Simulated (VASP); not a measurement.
Runs of VASP 6.6.1 on IrS2. The structure is cubic, space group Fm-3m (No. 225). The conventional cell has a = 5.932 Å, b = 5.932 Å, c = 5.932 Å, α = 90.00°, β = 90.00°, γ = 90.00°. Around Ir (site symmetry m-3m) lie 8 S at 2.57 Å. Around S (site symmetry -43m) lie 4 Ir at 2.57 Å. The cell comes from a database or a generator and needn't be the stable form of this composition.

| spin | U | gap on the mesh (eV) | pressure (GPa) | moment (μB) |
| --- | --- | --- | --- | --- |
| collinear, random start | Ir d U = 7 eV | none | -10.7 | 0.00 |
| collinear, ferromagnetic start | Ir d U = 7 eV | none | -10.9 | 0.04 |
| collinear, random start | Ir d U = 5 eV | none | (a) | 0.00 |
| collinear, zero start | Ir d U = 7 eV | none | -10.7 | 0.00 |
| non-collinear, random start | Ir d U = 5 eV | none | -9.4 | 0.00 |

Alike in all rows: task single point; level r2SCAN+U; potentials or basis VASP PAW PBE potentials, release 64 (Ir, S); cell as given; k mesh 6 × 6 × 6; cutoff (eV) 520; smearing gaussian 0.05 eV.

**Question.** Estimate the missing entries.

**Answer.** (a) -9.5.

Caveats: the PAW data sets were made with another functional, which shifts forces and pressure a little.

A k mesh can miss the band edges, and the runs leave out spin-orbit coupling on Ir.

A gap of «none» marks a metal or a gap under the smearing width.

Not every run made on this cell is shown here.

Cost: 5 timed runs behind this (r2SCAN+U single point; inputs of 3 atoms) took 72 s to 17 min of wall time each (median 1.7 min), on one MPI rank of Intel Xeon 6975P-C (Granite Rapids). Launch command of the longest: `mpirun -np 1 vasp_ncl > vasp.out`. The hosts were shared with other jobs, which can slow a run.
